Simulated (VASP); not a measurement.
A VASP calculation is set up with these files.

**INCAR**
```
SYSTEM = YN
PREC = Accurate
ENCUT = 520
EDIFF = 1E-6
NELM = 60
ALGO = Normal
LREAL = .FALSE.
LASPH = .TRUE.
ISMEAR = 0
SIGMA = 0.05
GGA = PE
LMAXMIX = 4
LWAVE = .FALSE.
LCHARG = .FALSE.
ISIF = 2
IMIX = 1
AMIX = 1.9
BMIX = 0.0001
```

File POSCAR:
```
YN
1
    0.0000000000     2.4888000000     2.4888000000
    2.4888000000     0.0000000000     2.4888000000
    2.4888000000     2.4888000000     0.0000000000
Y N
1 1
Direct
  0.0000000000   0.0000000000   0.0000000000
  0.5000000000   0.5000000000   0.5000000000
```

KPOINTS:
```
Automatic mesh
0
Gamma
7 7 7
0 0 0
```

POTCAR, in this order: Y_sv N (PBE.64 set). Program: vasp_std.

What VASP printed:

### standard output
```
 POSCAR found type information on POSCAR Y N
 POSCAR found :  2 types and       2 ions
 Reading from existing POTCAR
 Reading from existing POTCAR
 LDA part: xc-table for (Slater+PW92), standard interpolation
 POSCAR, INCAR and KPOINTS ok, starting setup
 WAVECAR not read
 entering main loop
       N       E                     dE             d eps       ncg     rms          rms(c)
DAV:   1     0.555060194939E+02    0.55506E+02   -0.87852E+03   488   0.132E+03
DAV:   2    -0.184599566194E+02   -0.73966E+02   -0.69274E+02   644   0.248E+02
DAV:   3    -0.218087688758E+02   -0.33488E+01   -0.33192E+01   632   0.465E+01
DAV:   4    -0.219255426854E+02   -0.11677E+00   -0.11673E+00   604   0.807E+00
DAV:   5    -0.219278680525E+02   -0.23254E-02   -0.23250E-02   624   0.909E-01    0.281E+01
DAV:   6    -0.135747297075E+03   -0.11382E+03   -0.73228E+02   648   0.171E+02    0.511E+01
DAV:   7    -0.153593577711E+04   -0.14002E+04   -0.13079E+04   876   0.491E+02    0.256E+02
DAV:   8    -0.763439316116E+04   -0.60985E+04   -0.63444E+04   888   0.174E+03    0.895E+02
DAV:   9    -0.150876252891E+05   -0.74532E+04   -0.82481E+04   944   0.140E+03    0.159E+03
DAV:  10    -0.255224551490E+05   -0.10435E+05   -0.13161E+05   952   0.256E+03    0.262E+03
DAV:  11    -0.360041471089E+05   -0.10482E+05   -0.14179E+05   960   0.195E+03    0.357E+03
DAV:  12    -0.486693968402E+05   -0.12665E+05   -0.19325E+05   960   0.337E+03    0.466E+03
DAV:  13    -0.603450991106E+05   -0.11676E+05   -0.19305E+05   960   0.244E+03    0.565E+03
DAV:  14    -0.733389837289E+05   -0.12994E+05   -0.24279E+05   960   0.407E+03    0.655E+03
DAV:  15    -0.847290484121E+05   -0.11390E+05   -0.23251E+05   960   0.292E+03    0.736E+03
DAV:  16    -0.970852371909E+05   -0.12356E+05   -0.28162E+05   960   0.460E+03    0.811E+03
DAV:  17    -0.107715102587E+06   -0.10630E+05   -0.26701E+05   960   0.332E+03    0.879E+03
DAV:  18    -0.119156655308E+06   -0.11442E+05   -0.31642E+05   960   0.510E+03    0.944E+03
DAV:  19    -0.128626560533E+06   -0.94699E+04   -0.29459E+05   960   0.361E+03    0.100E+04

 -----------------------------------------------------------------------------
|                                                                             |
|     EEEEEEE  RRRRRR   RRRRRR   OOOOOOO  RRRRRR      ###     ###     ###     |
|     E        R     R  R     R  O     O  R     R     ###     ###     ###     |
|     E        R     R  R     R  O     O  R     R     ###     ###     ###     |
|     EEEEE    RRRRRR   RRRRRR   O     O  RRRRRR       #       #       #      |
|     E        R   R    R   R    O     O  R   R                               |
|     E        R    R   R    R   O     O  R    R      ###     ###     ###     |
|     EEEEEEE  R     R  R     R  OOOOOOO  R     R     ###     ###     ###     |
|                                                                             |
|     ERROR FEXCP: supplied Exchange-correletion table                        |
|      is too small, maximal index : 3911                                     |
|                                                                             |
|       ---->  I REFUSE TO CONTINUE WITH THIS SICK JOB ... BYE!!! <----       |
|                                                                             |
 -----------------------------------------------------------------------------
```

Q: Read input and log: which fault does this run have?
(A) EDIFFG is positive, so the stop tests the energy change and not the forces
(B) the lattice vectors carry noise near SYMPREC
(C) LDA potentials were taken and GGA is not set, so the run is LDA and not PBE
(D) simple mixing (IMIX = 1) with AMIX above 1 overshoots

A: D, simple mixing (IMIX = 1) with AMIX above 1 overshoots. VASP stops with an error: ERROR FEXCP: supplied Exchange-correletion table is too small, maximal index : 3911 ----> I REFUSE TO CONTINUE WITH THIS SICK JOB ... BYE!!! <----

To mend it, remove IMIX, remove AMIX, remove BMIX.

The mended run (PBE GGA, plane waves, VASP's PBE PAW potentials (set 64)) converges, and its OSZICAR ends with
```
   1 F= -.18198195E+02 E0= -.18198195E+02  d E =-.125896E-08
```

The compound is YN in the rock salt structure. The cell was not relaxed at this level.
